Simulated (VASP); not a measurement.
These are PBE GGA, VASP's PBE PAW potentials (set 64) (plane waves; VASP) values and carry that method's errors.

VASP ran on this input.

File POSCAR:
```
SiC
1.0
  0.0000000000   2.1800000000   2.1800000000
  2.1800000000   0.0000000000   2.1800000000
  2.1800000000   2.1800000000   0.0000000000
Si C
1 1
Cartesian
  0.0000000000   0.0000000000   0.0000000000
  1.0900000000   1.0900000000   1.0900000000
```

### INCAR
```
SYSTEM=SiC
PREC=Normal; ENCUT=500; LREAL=.FALSE.
LASPH=.TRUE.; NBANDS=64
EDIFF=1E-8; NELM=1; ALGO=Exact
ISMEAR=0; SIGMA=0.01
GGA=PE
LWAVE=.TRUE.; LCHARG=.FALSE.
LOPTICS=.TRUE.
```

KPOINTS:
```
K-points
0
gamma
 4 4 4
0 0 0
```

POTCAR, in this order: Si_GW C_GW_new (PBE.64 set). Program: vasp_std. Read from the step before: WAVECAR.

What VASP printed:

OUTCAR:
```
 ion  position               nearest neighbor table
   1  0.000  0.000  0.000-   2 1.89   2 1.89   2 1.89   2 1.89
   2  0.250  0.250  0.250-   1 1.89   1 1.89   1 1.89   1 1.89
  LATTYP: Found a face centered cubic cell.
 ALAT       =     4.3600000000
 Subroutine PRICEL returns:
 Original cell was already a primitive cell.
 Subroutine GETGRP returns: Found 24 space group operations
The static configuration has the point symmetry T_d .
The dynamic configuration has the point symmetry T_d .
 Subroutine INISYM returns: Found 24 space group operations
 Subroutine IBZKPT returns following result:
 Found      8 irreducible k-points:

 Following reciprocal coordinates:
            Coordinates               Weight
  0.000000  0.000000  0.000000      1.000000
  0.250000  0.000000  0.000000      8.000000
  0.500000  0.000000  0.000000      4.000000
  0.250000  0.250000  0.000000      6.000000
  0.500000  0.250000  0.000000     24.000000
 -0.250000  0.250000  0.000000     12.000000
  0.500000  0.500000  0.000000      3.000000
 -0.250000  0.500000  0.250000      6.000000
   k-points           NKPTS =      8   k-points in BZ     NKDIM =      8   number of bands    NBANDS=     64
...
```

File OSZICAR:
```
       N       E                     dE             d eps       ncg     rms          rms(c)
DIA:   1    -0.149197066621E+02   -0.14920E+02    0.00000E+00     0   0.000E+00
   1 F= -.14919707E+02 E0= -.14919707E+02  d E =0.000000E+00
 imaginary and real dielectric function
```

### OUTCAR
```


 plasma frequency squared (from intraband transitions) (eV^2)
  --------------------------------------------------------------------------------------
       0.000       0.000       0.000
       0.000       0.000       0.000
       0.000       0.000       0.000

 plasma frequency squared (from interband transitions, int dw w eps(2)(w)) (eV^2)
  --------------------------------------------------------------------------------------
     574.912       0.000       0.000      -0.000       0.000      -0.000
       0.000       0.000     574.912       0.000      -0.000      -0.000
       0.000       0.000      -0.000       0.000     574.912       0.000
```
(Selected blocks of OUTCAR.)

OUTCAR:
```
 val. band max:        8.6145089728   @ k =   0.0000   0.0000   0.0000

 cond. band min:       9.9212913037   @ k =   0.5000   0.5000   0.0000



 k-point     1 :       0.0000    0.0000    0.0000
  band No.  band energies     occupation
      1      -6.8098      2.00000
      2       8.6145      2.00000
      3       8.6145      2.00000
      4       8.6145      2.00000
      5      14.8234      0.00000
      6      15.8530      0.00000
      7      15.8530      0.00000
      8      15.8530      0.00000
      9      23.0457      0.00000
     10      23.0457      0.00000
     11      25.0121      0.00000
     12      25.8213      0.00000
     13      25.8213      0.00000
     14      25.8213      0.00000
     15      32.0655      0.00000
     16      42.1909      0.00000
     17      42.1909      0.00000
     18      42.1909      0.00000
     19      50.0565      0.00000
     20      50.0566      0.00000
     21      50.0566      0.00000
     22      51.3233      0.00000
     23      51.3233      0.00000
     24      55.9209      0.00000
     25      55.9209      0.00000
     26      55.9209      0.00000
     27      68.0648      0.00000
     28      68.5096      0.00000
     29      68.5096      0.00000
     30      68.5096      0.00000
     31      70.6902      0.00000
     32      70.6902      0.00000
     33      71.1251      0.00000
     34      71.1251      0.00000
     35      71.1251      0.00000
     36      77.8942      0.00000
     37      77.8942      0.00000
     38      78.1975      0.00000
     39      79.1290      0.00000
     40      79.1290      0.00000
     41      79.1290      0.00000
     42      80.5028      0.00000
     43      80.5028      0.00000
     44      80.5028      0.00000
     45      81.6007      0.00000
     46      81.6007      0.00000
     47      81.6007      0.00000
     48      81.6747      0.00000
     49      81.6747      0.00000
     50      81.6747      0.00000
     51      87.2665      0.00000
     52      87.2665      0.00000
...
```

This step diagonalises the Hamiltonian once, starting from the orbitals of the step before, to get many empty bands. It has no self-consistency loop of its own, so its total energy is only as good as the density from that earlier step.

The compound is SiC in the zinc blende structure. The cell was not relaxed at this level. The k-mesh is coarse (spacing up to 0.62 per Å, 2π included), so the numbers may not be converged in it.
